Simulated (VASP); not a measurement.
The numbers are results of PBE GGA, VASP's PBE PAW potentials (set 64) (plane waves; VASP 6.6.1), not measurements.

The input files of a VASP run:

**INCAR**
```
SYSTEM = Al32As32H
PREC = Normal
ENCUT = 400
EDIFF = 1E-5
NELM = 100
ALGO = Fast
LREAL = Auto
LASPH = .TRUE.
ISMEAR = 0
SIGMA = 0.05
GGA = PE
LMAXMIX = 4
LWAVE = .TRUE.
LCHARG = .FALSE.
NELMIN = 4
ISYM = 0
NELECT = 256.0
IBRION = 2
ISIF = 2
NSW = 60
EDIFFG = -0.03
```

**POSCAR**
```
Al32As32H
1.0
 11.4648462108   0.0000000000   0.0000000000
  0.0000000000  11.4648462108   0.0000000000
  0.0000000000   0.0000000000  11.4648462108
Al As H
32 32 1
Direct
  0.5000000000   0.0000000000   0.0000000000
  0.7500000000   0.2500000000   0.0000000000
  0.7500000000   0.0000000000   0.2500000000
  0.0000000000   0.0000000000   0.0000000000
  0.2500000000   0.2500000000   0.0000000000
  0.5000000000   0.5000000000   0.0000000000
  0.7500000000   0.7500000000   0.0000000000
  0.2500000000   0.0000000000   0.2500000000
  0.5017880000   0.2543440000   0.2512080000
  0.7500000000   0.5000000000   0.2500000000
  0.5000000000   0.0000000000   0.5000000000
  0.7500000000   0.2500000000   0.5000000000
  0.7500000000   0.0000000000   0.7500000000
  0.0000000000   0.5000000000   0.0000000000
  0.2500000000   0.7500000000   0.0000000000
  0.0000000000   0.2500000000   0.2500000000
  0.2496410000   0.5003870000   0.2506760000
  0.5000000000   0.7500000000   0.2500000000
  0.0000000000   0.0000000000   0.5000000000
  0.2457830000   0.2465670000   0.4977500000
  0.4981530000   0.5003520000   0.4965920000
  0.7500000000   0.7500000000   0.5000000000
  0.2500000000   0.0000000000   0.7500000000
  0.5000000000   0.2500000000   0.7500000000
  0.7500000000   0.5000000000   0.7500000000
  0.0000000000   0.7500000000   0.2500000000
  0.0000000000   0.5000000000   0.5000000000
  0.2500000000   0.7500000000   0.5000000000
  0.0000000000   0.2500000000   0.7500000000
  0.2500000000   0.5000000000   0.7500000000
  0.5000000000   0.7500000000   0.7500000000
  0.0000000000   0.7500000000   0.7500000000
  0.6250000000   0.1250000000   0.1250000000
  0.8750000000   0.3750000000   0.1250000000
  0.8750000000   0.1250000000   0.3750000000
  0.1250000000   0.1250000000   0.1250000000
  0.3774130000   0.3754310000   0.1219810000
  0.6250000000   0.6250000000   0.1250000000
  0.8750000000   0.8750000000   0.1250000000
  0.3780070000   0.1259320000   0.3746060000
  0.6207450000   0.3718160000   0.3762840000
  0.8750000000   0.6250000000   0.3750000000
  0.6250000000   0.1250000000   0.6250000000
  0.8750000000   0.3750000000   0.6250000000
  0.8750000000   0.1250000000   0.8750000000
  0.1250000000   0.6250000000   0.1250000000
  0.3750000000   0.8750000000   0.1250000000
  0.1255940000   0.3750950000   0.3750590000
  0.3708950000   0.6223360000   0.3729050000
  0.6250000000   0.8750000000   0.3750000000
  0.1250000000   0.1250000000   0.6250000000
  0.3781320000   0.3706770000   0.6216840000
  0.6250000000   0.6250000000   0.6250000000
  0.8750000000   0.8750000000   0.6250000000
  0.3750000000   0.1250000000   0.8750000000
  0.6250000000   0.3750000000   0.8750000000
  0.8750000000   0.6250000000   0.8750000000
  0.1250000000   0.8750000000   0.3750000000
  0.1250000000   0.6250000000   0.6250000000
  0.3750000000   0.8750000000   0.6250000000
  0.1250000000   0.3750000000   0.8750000000
  0.3750000000   0.6250000000   0.8750000000
  0.6250000000   0.8750000000   0.8750000000
  0.1250000000   0.8750000000   0.8750000000
  0.3730760000   0.3734070000   0.3773530000
```

**KPOINTS**
```
Automatic mesh
0
Gamma
1 1 1
0 0 0
```

POTCAR, in this order: Al As H (PBE.64 set). Program: vasp_gam.

What VASP printed:

OUTCAR:
```
 ion  position               nearest neighbor table
   1  0.500  0.000  0.000-  33 2.48  47 2.48  55 2.48  63 2.48
   2  0.750  0.250  0.000-  33 2.48  34 2.48  45 2.48  56 2.48
   3  0.750  0.000  0.250-  33 2.48  35 2.48  39 2.48  50 2.48
   4  0.000  0.000  0.000-  36 2.48  39 2.48  45 2.48  64 2.48
   5  0.250  0.250  0.000-  37 2.48  36 2.48  55 2.48  61 2.48
   6  0.500  0.500  0.000-  37 2.44  38 2.48  56 2.48  62 2.48
   7  0.750  0.750  0.000-  38 2.48  39 2.48  57 2.48  63 2.48
   8  0.250  0.000  0.250-  36 2.48  47 2.48  58 2.48  40 2.51
   9  0.502  0.254  0.251-  41 2.39  37 2.48  40 2.49  33 2.51
  10  0.750  0.500  0.250-  34 2.48  38 2.48  42 2.48  41 2.54
  11  0.500  0.000  0.500-  40 2.47  43 2.48  50 2.48  60 2.48
  12  0.750  0.250  0.500-  41 2.48  35 2.48  43 2.48  44 2.48
  13  0.750  0.000  0.750-  43 2.48  45 2.48  54 2.48  63 2.48
  14  0.000  0.500  0.000-  34 2.48  46 2.48  57 2.48  61 2.48
  15  0.250  0.750  0.000-  46 2.48  47 2.48  62 2.48  64 2.48
  16  0.000  0.250  0.250-  34 2.48  35 2.48  36 2.48  48 2.49
  17  0.250  0.500  0.251-  49 2.42  48 2.47  46 2.48  37 2.52
  18  0.500  0.750  0.250-  38 2.48  47 2.48  50 2.48  49 2.51
  19  0.000  0.000  0.500-  35 2.48  51 2.48  54 2.48  58 2.48
  20  0.246  0.247  0.498-  51 2.45  48 2.46  40 2.49  52 2.52
  21  0.498  0.500  0.497-  41 2.46  49 2.47  52 2.48  53 2.51
  22  0.750  0.750  0.500-  42 2.48  50 2.48  53 2.48  54 2.48
  23  0.250  0.000  0.750-  51 2.48  55 2.48  60 2.48  64 2.48
  24  0.500  0.250  0.750-  52 2.46  43 2.48  55 2.48  56 2.48
  25  0.750  0.500  0.750-  44 2.48  53 2.48  56 2.48  57 2.48
  26  0.000  0.750  0.250-  39 2.48  42 2.48  46 2.48  58 2.48
  27  0.000  0.500  0.500-  42 2.48  44 2.48  59 2.48  48 2.49
  28  0.250  0.750  0.500-  58 2.48  59 2.48  60 2.48  49 2.49
  29  0.000  0.250  0.750-  44 2.48  45 2.48  51 2.48  61 2.48
  30  0.250  0.500  0.750-  59 2.48  61 2.48  62 2.48  52 2.55
  31  0.500  0.750  0.750-  53 2.48  60 2.48  62 2.48  63 2.48
  32  0.000  0.750  0.750-  54 2.48  57 2.48  59 2.48  64 2.48
  33  0.625  0.125  0.125-   1 2.48   2 2.48   3 2.48   9 2.51
  34  0.875  0.375  0.125-   2 2.48  10 2.48  14 2.48  16 2.48
  35  0.875  0.125  0.375-   3 2.48  12 2.48  16 2.48  19 2.48
  36  0.125  0.125  0.125-   4 2.48   5 2.48   8 2.48  16 2.48
  37  0.377  0.375  0.122-   6 2.44   9 2.48   5 2.48  17 2.52
  38  0.625  0.625  0.125-   6 2.48   7 2.48  10 2.48  18 2.48
  39  0.875  0.875  0.125-   3 2.48   4 2.48   7 2.48  26 2.48
...
```

**OSZICAR**
```
...
RMM:   2    -0.302001617989E+03   -0.70492E-02   -0.92467E-02   322   0.569E-01    0.194E-01
RMM:   3    -0.302002588969E+03   -0.97098E-03   -0.14205E-02   325   0.234E-01    0.122E-01
RMM:   4    -0.302002667531E+03   -0.78562E-04   -0.25412E-03   322   0.104E-01    0.435E-02
RMM:   5    -0.302002731108E+03   -0.63577E-04   -0.61247E-04   346   0.515E-02    0.248E-02
RMM:   6    -0.302002739559E+03   -0.84515E-05   -0.10701E-04   310   0.235E-02    0.147E-02
RMM:   7    -0.302002742167E+03   -0.26079E-05   -0.21486E-05   206   0.109E-02
  34 F= -.30200274E+03 E0= -.30198270E+03  d E =-.351188E-01
       N       E                     dE             d eps       ncg     rms          rms(c)
DAV:   1    -0.302004568413E+03   -0.18289E-02   -0.39496E-01   330   0.119E+00    0.198E-01
RMM:   2    -0.302006076419E+03   -0.15080E-02   -0.19749E-02   322   0.262E-01    0.903E-02
RMM:   3    -0.302006275019E+03   -0.19860E-03   -0.29999E-03   325   0.107E-01    0.556E-02
RMM:   4    -0.302006290066E+03   -0.15047E-04   -0.54967E-04   323   0.474E-02    0.200E-02
RMM:   5    -0.302006301350E+03   -0.11284E-04   -0.11392E-04   312   0.228E-02    0.105E-02
RMM:   6    -0.302006302885E+03   -0.15355E-05   -0.21395E-05   208   0.107E-02
  35 F= -.30200630E+03 E0= -.30198618E+03  d E =-.386795E-01
       N       E                     dE             d eps       ncg     rms          rms(c)
DAV:   1    -0.302011419038E+03   -0.51177E-02   -0.42807E-02   340   0.408E-01    0.696E-02
RMM:   2    -0.302011567819E+03   -0.14878E-03   -0.20891E-03   322   0.855E-02    0.275E-02
RMM:   3    -0.302011594324E+03   -0.26505E-04   -0.35045E-04   325   0.377E-02    0.166E-02
RMM:   4    -0.302011598012E+03   -0.36881E-05   -0.61147E-05   276   0.168E-02
  36 F= -.30201160E+03 E0= -.30199168E+03  d E =-.529513E-02
       N       E                     dE             d eps       ncg     rms          rms(c)
DAV:   1    -0.302021888929E+03   -0.10295E-01   -0.38511E-01   322   0.122E+00    0.207E-01
RMM:   2    -0.302023277422E+03   -0.13885E-02   -0.19023E-02   322   0.258E-01    0.826E-02
RMM:   3    -0.302023528971E+03   -0.25155E-03   -0.32388E-03   325   0.115E-01    0.513E-02
RMM:   4    -0.302023564249E+03   -0.35279E-04   -0.57052E-04   324   0.516E-02    0.217E-02
RMM:   5    -0.302023578594E+03   -0.14344E-04   -0.13548E-04   333   0.264E-02    0.999E-03
RMM:   6    -0.302023581322E+03   -0.27288E-05   -0.29215E-05   212   0.131E-02
  37 F= -.30202358E+03 E0= -.30200434E+03  d E =-.172784E-01
       N       E                     dE             d eps       ncg     rms          rms(c)
DAV:   1    -0.302022540377E+03    0.10382E-02   -0.15422E+00   322   0.245E+00    0.412E-01
RMM:   2    -0.302028210204E+03   -0.56698E-02   -0.76015E-02   322   0.515E-01    0.164E-01
RMM:   3    -0.302029194669E+03   -0.98447E-03   -0.12901E-02   326   0.228E-01    0.103E-01
RMM:   4    -0.302029318785E+03   -0.12412E-03   -0.22307E-03   323   0.102E-01    0.432E-02
RMM:   5    -0.302029374695E+03   -0.55910E-04   -0.53486E-04   337   0.524E-02    0.199E-02
RMM:   6    -0.302029386289E+03   -0.11595E-04   -0.12217E-04   333   0.261E-02    0.724E-03
RMM:   7    -0.302029388859E+03   -0.25699E-05   -0.27108E-05   215   0.127E-02
  38 F= -.30202939E+03 E0= -.30201188E+03  d E =-.230860E-01
       N       E                     dE             d eps       ncg     rms          rms(c)
DAV:   1    -0.302029804847E+03   -0.41856E-03   -0.14051E-01   324   0.742E-01    0.123E-01
RMM:   2    -0.302030320275E+03   -0.51543E-03   -0.68731E-03   322   0.155E-01    0.495E-02
RMM:   3    -0.302030408990E+03   -0.88714E-04   -0.11481E-03   325   0.679E-02    0.303E-02
RMM:   4    -0.302030420048E+03   -0.11059E-04   -0.20014E-04   324   0.303E-02    0.125E-02
RMM:   5    -0.302030424571E+03   -0.45226E-05   -0.44872E-05   240   0.153E-02
  39 F= -.30203042E+03 E0= -.30201235E+03  d E =-.241217E-01
       N       E                     dE             d eps       ncg     rms          rms(c)
DAV:   1    -0.302037010450E+03   -0.65904E-02   -0.20506E-01   338   0.903E-01    0.137E-01
RMM:   2    -0.302037753665E+03   -0.74322E-03   -0.95247E-03   322   0.184E-01    0.571E-02
RMM:   3    -0.302037883462E+03   -0.12980E-03   -0.15822E-03   325   0.808E-02    0.367E-02
RMM:   4    -0.302037900582E+03   -0.17120E-04   -0.27976E-04   322   0.361E-02    0.143E-02
RMM:   5    -0.302037908031E+03   -0.74492E-05   -0.67323E-05   272   0.183E-02
  40 F= -.30203791E+03 E0= -.30202129E+03  d E =-.748346E-02
       N       E                     dE             d eps       ncg     rms          rms(c)
DAV:   1    -0.302040132861E+03   -0.22323E-02   -0.42171E-01   322   0.129E+00    0.196E-01
RMM:   2    -0.302041698454E+03   -0.15656E-02   -0.19863E-02   322   0.266E-01    0.817E-02
RMM:   3    -0.302041976889E+03   -0.27844E-03   -0.33479E-03   325   0.118E-01    0.537E-02
RMM:   4    -0.302042014232E+03   -0.37343E-04   -0.59652E-04   322   0.531E-02    0.212E-02
RMM:   5    -0.302042030632E+03   -0.16400E-04   -0.14854E-04   339   0.272E-02    0.105E-02
RMM:   6    -0.302042033274E+03   -0.26416E-05   -0.31277E-05   213   0.132E-02
  41 F= -.30204203E+03 E0= -.30202747E+03  d E =-.116087E-01
       N       E                     dE             d eps       ncg     rms          rms(c)
DAV:   1    -0.302044040808E+03   -0.20102E-02   -0.49336E-02   356   0.454E-01    0.761E-02
RMM:   2    -0.302044249102E+03   -0.20829E-03   -0.27167E-03   322   0.995E-02    0.301E-02
RMM:   3    -0.302044280058E+03   -0.30955E-04   -0.43500E-04   325   0.435E-02    0.201E-02
RMM:   4    -0.302044284386E+03   -0.43278E-05   -0.79554E-05   317   0.195E-02
  42 F= -.30204428E+03 E0= -.30202992E+03  d E =-.225111E-02
       N       E                     dE             d eps       ncg     rms          rms(c)
DAV:   1    -0.302044758701E+03   -0.47864E-03   -0.37770E-02   340   0.397E-01    0.668E-02
RMM:   2    -0.302044924951E+03   -0.16625E-03   -0.21245E-03   322   0.880E-02    0.276E-02
RMM:   3    -0.302044952335E+03   -0.27384E-04   -0.35109E-04   325   0.390E-02    0.189E-02
RMM:   4    -0.302044956561E+03   -0.42258E-05   -0.64032E-05   299   0.176E-02
  43 F= -.30204496E+03 E0= -.30203076E+03  d E =-.292329E-02
       N       E                     dE             d eps       ncg     rms          rms(c)
DAV:   1    -0.302045751102E+03   -0.79877E-03   -0.37096E-02   340   0.374E-01    0.629E-02
RMM:   2    -0.302045902243E+03   -0.15114E-03   -0.19719E-03   322   0.829E-02    0.261E-02
RMM:   3    -0.302045925743E+03   -0.23499E-04   -0.31391E-04   325   0.355E-02    0.164E-02
RMM:   4    -0.302045927917E+03   -0.21744E-05   -0.52666E-05   260   0.155E-02
  44 F= -.30204593E+03 E0= -.30203162E+03  d E =-.971357E-03
       N       E                     dE             d eps       ncg     rms          rms(c)
DAV:   1    -0.302046080348E+03   -0.15461E-03   -0.41795E-02   340   0.398E-01    0.660E-02
RMM:   2    -0.302046255555E+03   -0.17521E-03   -0.22535E-03   322   0.885E-02    0.278E-02
RMM:   3    -0.302046284106E+03   -0.28551E-04   -0.36326E-04   325   0.380E-02    0.178E-02
RMM:   4    -0.302046286719E+03   -0.26132E-05   -0.60234E-05   277   0.166E-02
  45 F= -.30204629E+03 E0= -.30203187E+03  d E =-.133016E-02
       N       E                     dE             d eps       ncg     rms          rms(c)
DAV:   1    -0.302046876791E+03   -0.59268E-03   -0.37690E-02   340   0.375E-01    0.577E-02
RMM:   2    -0.302047009634E+03   -0.13284E-03   -0.16325E-03   322   0.765E-02    0.261E-02
RMM:   3    -0.302047032130E+03   -0.22496E-04   -0.27034E-04   326   0.333E-02    0.163E-02
RMM:   4    -0.302047034891E+03   -0.27614E-05   -0.48245E-05   242   0.150E-02
  46 F= -.30204703E+03 E0= -.30203260E+03  d E =-.748172E-03
```

OUTCAR:
```
------------------------ aborting loop because EDIFF is reached ----------------------------------------
  FORCE on cell =-STRESS in cart. coord.  units (eV):
  Direction    XX          YY          ZZ          XY          YZ          ZX
  --------------------------------------------------------------------------------------
  Total       -6.6260177     -6.6288032     -4.5548410     -6.9031566      2.7088884      2.8195062
  in kB       -7.0446347     -7.0475961     -4.8426056     -7.3392825      2.8800299      2.9976363
  external PRESSURE =      -6.3116121 kB  Pullay stress =       0.0000000 kB
  volume of cell :     1506.97
      direct lattice vectors                 reciprocal lattice vectors
    11.464846211  0.000000000  0.000000000     0.087223150  0.000000000  0.000000000
     0.000000000 11.464846211  0.000000000     0.000000000  0.087223150  0.000000000
     0.000000000  0.000000000 11.464846211     0.000000000  0.000000000  0.087223150
  FREE ENERGIE OF THE ION-ELECTRON SYSTEM (eV)
  ---------------------------------------------------
  free  energy   TOTEN  =      -302.0470348915 eV

  energy  without entropy=     -302.0181646133  energy(sigma->0) =     -302.03259975

 reached required accuracy - stopping structural energy minimisation
```
(Selected blocks of OUTCAR.)

File CONTCAR:
```
Al32As32H
   1.00000000000000
    11.4648462107999993    0.0000000000000000    0.0000000000000000
     0.0000000000000000   11.4648462107999993    0.0000000000000000
     0.0000000000000000    0.0000000000000000   11.4648462107999993
  Al              As              H
    32    32     1
Direct
     0.5008432806837632    0.9982202277893779    0.9991585212815260
     0.7515937186319740    0.2498011012120479    0.9991364037531907
     0.7499350056025619    0.9997466014657617    0.2493267082558701
     0.0000450594638972    0.0001848633010884    0.9990973111250802
     0.2500880808843218    0.2501320336545784    0.0000775978016984
     0.4995604229323608    0.4996963606378971    0.0004866843329195
     0.7500672390191903    0.7500371205729628    0.9991212890598519
     0.2487679910628144    0.9979438879363802    0.2489116462021242
     0.4992737621532005    0.2497796192973314    0.2510360678926364
     0.7507389604619588    0.5002019811729170    0.2498873460782983
     0.5006844324976290    0.9971158571842104    0.5016503197974845
     0.7517231113512158    0.2493173052600374    0.5007742607048187
     0.7505102671876152    0.9996078236488544    0.7492212841838928
     0.9981664066925392    0.5008582911003286    0.9989964892182419
     0.2499135946397908    0.7515996366310094    0.9987912470543089
     0.9980749352968376    0.2488578605015084    0.2490081804517606
     0.2494980183538420    0.4998265179222476    0.2504199655680933
     0.5002041668933028    0.7507060581924649    0.2500373717642727
     0.0032707006302710    0.0032641530208749    0.5003779408639530
     0.2808295226740964    0.2806124730908917    0.4737093152663781
     0.4826551868419304    0.4823808773587022    0.4870479654634879
     0.7479623110193283    0.7478813167688559    0.5004748674785573
     0.2489147518565628    0.0036621384130486    0.7460998442473865
     0.5025924138636330    0.2468804182107288    0.7560463763904774
     0.7468939884915236    0.5014455507057334    0.7470034916106101
     0.9996552268595126    0.7501084819457011    0.2491676887313632
     0.9973855590981634    0.5006320543181474    0.5013171443395067
     0.2495404805314681    0.7515411606727292    0.5006178754489393
     0.0037845097572141    0.2487376670190399    0.7461669134766550
     0.2465979570739021    0.5025846463252942    0.7558009848223212
     0.5018693985436625    0.7465806076932624    0.7470258927389952
     0.9995307331807968    0.7506560850857896    0.7493130075341377
     0.6247728618834449    0.1240435479329300    0.1246090167737258
     0.8743566107385965    0.3747879855573074    0.1252560769454717
     0.8744892833622339    0.1234957090241406    0.3757461714165874
     0.1244989468951042    0.1245187019049790    0.1255827175658832
     0.3741920113442141    0.3743578244695888    0.1259230079901036
     0.6246306623919803    0.6246907264887682    0.1259257375452824
     0.8745043593358784    0.8746803961893275    0.1250935749877719
     0.3772605861726181    0.1175163250494790    0.3735174851565042
     0.6281655643894573    0.3715461871866854    0.3742341294808436
     0.8741192565291558    0.6253985359473961    0.3757224832472201
     0.6244813806772719    0.1245720578531320    0.6258798141012611
     0.8742224004459158    0.3743431476019422    0.6274000703243192
     0.8757929616604248    0.1243598016513878    0.8740585519425550
     0.1238468985952005    0.6250720847965693    0.1241896535698842
     0.3747601831854859    0.8741786423799220    0.1252526517098507
     0.1180996368540808    0.3773425302243843    0.3732927574687501
     0.3716580219464871    0.6277976675934521    0.3741749316302955
     0.6254141470751479    0.8740546872152301    0.3758592309873632
     0.1328350724391876    0.1326652491048429    0.6173832568953349
     0.3749733883261909    0.3749667805292770    0.6429604799120283
     0.6172754140843730    0.6169684062721755    0.6182777905389140
     0.8747823160496970    0.8748641022579019    0.6248119483733084
     0.3738106085328646    0.1221748385320634    0.8775081762552821
     0.6263371668898676    0.3752813479889657    0.8774377531701960
     0.8732462220905939    0.6247322262154800    0.8740784798197621
     0.1234967837232119    0.8744095677957752    0.3757421996552322
     0.1244423012466932    0.6246399884638704    0.6257410123468737
     0.3745538834471012    0.8738408008551658    0.6276299647646383
     0.1221973218713866    0.3737424900552231    0.8774753723595535
     0.3751960807253520    0.6261343784266330    0.8770276078790935
     0.6247871121675147    0.8732768101657905    0.8741464426813688
     0.1243612048574286    0.8759556147039917    0.8740763434995484
     0.3764951558349472    0.3753340614564230    0.3947751060663549
```

The cell is charged, with a uniform compensating background. The supercell is sampled at Γ alone, which is coarse: total energies, pressure and levels can be off, energies of defects by several tenths of an eV.

The cell is a supercell with a defect, built from AlAs (zinc blende): H_i, charge +1. The run is not spin-polarised, so no state with unpaired spins was tried. Hydrogen started near the tetrahedral site among four Al atoms and stayed close to Al. Other sites, such as the bond centre or next to As, were not tried in this run, so this can be a local minimum above the ground state of H_i at charge +1. The levels around the Fermi level end partly filled, with holes there instead of a clean closed shell.
